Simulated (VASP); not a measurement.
Here is the system:

```yaml
crystal:
  lattice:
    - [0.00000, 2.23000, 2.23000]
    - [2.23000, 0.00000, 2.23000]
    - [2.23000, 2.23000, 0.00000]
  atoms:
    - { symbol: Ta, position: [0.00000, 0.00000, 0.00000] }
    - { symbol: C, position: [0.50000, 0.50000, 0.50000] }
```

Level of theory: PBE GGA, VASP's PBE PAW potentials (set 64) (plane waves; VASP). Settings: 520 eV cut-off, 13×13×13 Γ-centred mesh, first-order Methfessel-Paxton smearing of 0.10 eV, potentials Ta_pv C.

Question: Give the stress tensor in GPa (positive for a compressed cell).

Answer: 
```
4.13  0.00  0.00
0.00  4.13  0.00
0.00  0.00  4.13
```
The pressure is its mean diagonal, 4.13 GPa.

The compound is TaC in the rock salt structure. The cell was not relaxed at this level. The electron count is odd and the run is not spin-polarised, which forces a metal.
